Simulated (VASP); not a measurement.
VASP runs on MoS2 (space group P6_3/mmc) share one base input (PBE GGA, plane waves, VASP's PBE PAW potentials (set 64)) and change the settings named in each case.

**KPOINTS**
```
Automatic mesh
0
Gamma
6 6 2
0 0 0
```

File POSCAR:
```
MoS2
1
    3.2102760000     0.0000000000     0.0000000000
   -1.6051380000     2.7801810000     0.0000000000
    0.0000000000     0.0000000000    13.2811810000
Mo S
2 4
Direct
  0.0000000000   0.0000000000   0.2500000000
  0.0000000000   0.0000000000   0.7500000000
  0.3333330000   0.6666670000   0.3677400000
  0.6666670000   0.3333330000   0.6322600000
  0.6666670000   0.3333330000   0.8677400000
  0.3333330000   0.6666670000   0.1322600000
```

**INCAR**
```
ALGO  =  Normal
EDIFF  =  1E-6
ENCUT  =  300
GGA  =  PE
ISIF  =  2
ISMEAR  =  0
LASPH  =  .True.
LCHARG  =  .False.
LMAXMIX  =  4
LREAL  =  .False.
LWAVE  =  .False.
NELM  =  100
PREC  =  Accurate
SIGMA  =  0.01
SYSTEM  =  MoS2
```

POTCAR, in this order: Mo_sv S (PBE.64 set). Program: vasp_std.

| change | E (eV/atom) | P (GPa) | largest force (eV/Å) | gap on the mesh (eV) |
|---|---|---|---|---|
| base run | -7.2754 | -2.21 | 0.201 | 1.10 |
| GGA removed, POTCAR Mo_sv S (LDA.64 set) | (withheld) | (withheld) | (withheld) | (withheld) |
| GGA_COMPAT = .FALSE., LNONCOLLINEAR = .TRUE., LSORBIT = .TRUE., MAGMOM = 0.0 0.0 0.0 0.0 0.0 0.0 0.0 0.0 0.0 0.0 0.0 0.0 0.0 0.0 0.0 0.0 0.0 0.0, program vasp_ncl | (withheld) | (withheld) | (withheld) | (withheld) |
| KPOINTS 3×3×1 Γ-centred mesh | -7.2808 | -2.37 | 0.367 | 1.14 |
| LDAU = .TRUE., LDAUJ = 0 0, LDAUL = 2 -1, LDAUTYPE = 2, LDAUU = 5.0 0 | -5.2984 | 0.66 | 0.151 | 1.05 |

### Question
Fill in the missing entries.

### Answer

- GGA_COMPAT = .FALSE., LNONCOLLINEAR = .TRUE., LSORBIT = .TRUE., MAGMOM = 0.0 0.0 0.0 0.0 0.0 0.0 0.0 0.0 0.0 0.0 0.0 0.0 0.0 0.0 0.0 0.0 0.0 0.0, program vasp_ncl, E (eV/atom): -7.3082
- GGA_COMPAT = .FALSE., LNONCOLLINEAR = .TRUE., LSORBIT = .TRUE., MAGMOM = 0.0 0.0 0.0 0.0 0.0 0.0 0.0 0.0 0.0 0.0 0.0 0.0 0.0 0.0 0.0 0.0 0.0 0.0, program vasp_ncl, P (GPa): -2.20
- GGA_COMPAT = .FALSE., LNONCOLLINEAR = .TRUE., LSORBIT = .TRUE., MAGMOM = 0.0 0.0 0.0 0.0 0.0 0.0 0.0 0.0 0.0 0.0 0.0 0.0 0.0 0.0 0.0 0.0 0.0 0.0, program vasp_ncl, largest force (eV/Å): 0.199
- GGA_COMPAT = .FALSE., LNONCOLLINEAR = .TRUE., LSORBIT = .TRUE., MAGMOM = 0.0 0.0 0.0 0.0 0.0 0.0 0.0 0.0 0.0 0.0 0.0 0.0 0.0 0.0 0.0 0.0 0.0 0.0, program vasp_ncl, gap on the mesh (eV): 1.10
- GGA removed, POTCAR Mo_sv S (LDA.64 set), E (eV/atom): -8.1088
- GGA removed, POTCAR Mo_sv S (LDA.64 set), P (GPa): -8.69
- GGA removed, POTCAR Mo_sv S (LDA.64 set), largest force (eV/Å): 0.666
- GGA removed, POTCAR Mo_sv S (LDA.64 set), gap on the mesh (eV): 1.07

Energies of different potentials or functionals have different zeros.

The structure comes from a computed database's MoS2 entry; how it stands against other phases isn't given here. The cell was not relaxed at this level.
